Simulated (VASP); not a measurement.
Here is the system:

```yaml
crystal:
  lattice:
    - [1.31788, -2.31759, 0.00000]
    - [1.31788, 2.31759, 0.00000]
    - [0.00000, 0.00000, 4.28143]
  atoms:
    - { symbol: Ru, position: [0.33333, 0.66667, 0.25000] }
    - { symbol: Ru, position: [0.69644, 0.36311, 0.75000] }
```

Computed with PBE GGA, VASP's PBE PAW potentials (set 64) (plane waves; VASP). Settings: 400 eV cut-off, 14×14×8 Γ-centred mesh, first-order Methfessel-Paxton smearing of 0.10 eV, potentials Ru_pv.

**Question.** Give the force on each atom (eV/Å).

**Answer.** 
| atom | Fx | Fy | Fz |
|---|---|---|---|
| Ru1 | 0.549 | -0.063 | 0.000 |
| Ru2 | -0.549 | 0.063 | 0.000 |

**Question.** Give the stress tensor in GPa (positive for a compressed cell).

**Answer.** 
```
24.77  -1.91   0.00
-1.91  17.42   0.00
 0.00   0.00  10.23
```
The pressure is its mean diagonal, 17.47 GPa.

The compound is Ru in the hcp structure. The cell was not relaxed at this level, atoms are displaced from their ideal sites.
